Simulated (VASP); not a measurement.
Here is the system:

```
CELL_PARAMETERS angstrom
      0.00000     2.82865     2.82865
      2.82865     0.00000     2.82865
      2.82865     2.82865     0.00000
ATOMIC_POSITIONS crystal
  Zn 0.00000 0.00000 0.00000
  Se 0.25000 0.25000 0.25000
```

The numbers are results of r2SCAN meta-GGA, VASP's PBE PAW potentials (set 64) (plane waves; VASP 6.6.1), not measurements. Run with 480 eV cut-off, 10×10×10 Γ-centred mesh, Gaussian smearing of 0.050 eV, potentials Zn Se.

Stress in GPa, positive for a compressed cell; the cube axes lie along x, y and z, and the ions stay on their sites.

```
strain          σxx    σyy    σzz
------------  -----  -----  -----
none           0.34   0.34   0.34
εzz = +0.5 %   0.08   0.08  -0.12
εzz = -0.5 %   0.62   0.62   0.82
εzz = +1.0 %  -0.18  -0.18  -0.57
εzz = -1.0 %   0.94   0.94   1.24
εzz = +1.5 %  -0.43  -0.43  -1.01
εzz = -1.5 %   1.24   1.24   1.72
εzz = +2.0 %  -0.67  -0.67  -1.44
εzz = -2.0 %   1.54   1.54   2.22
```

Problem. Fit C11 and C12 to these rows, and predict the stress for εzz = +3.0 %.

Solution. Least squares on Δσ_i = −C11 ε_i − C12 (ε_j + ε_k) over all components shown gives C11 = 91 GPa and C12 = 55 GPa, and so σxx, σyy, σzz = -1.32, -1.32, -2.40 GPa. The run gave -1.13, -1.13, -2.28 GPa; the difference holds the non-linear terms and numerical noise.

Left out are shears, moved atoms, failed runs and, from the fit, strains over 2.5 %.

The compound is ZnSe in the zinc blende structure.
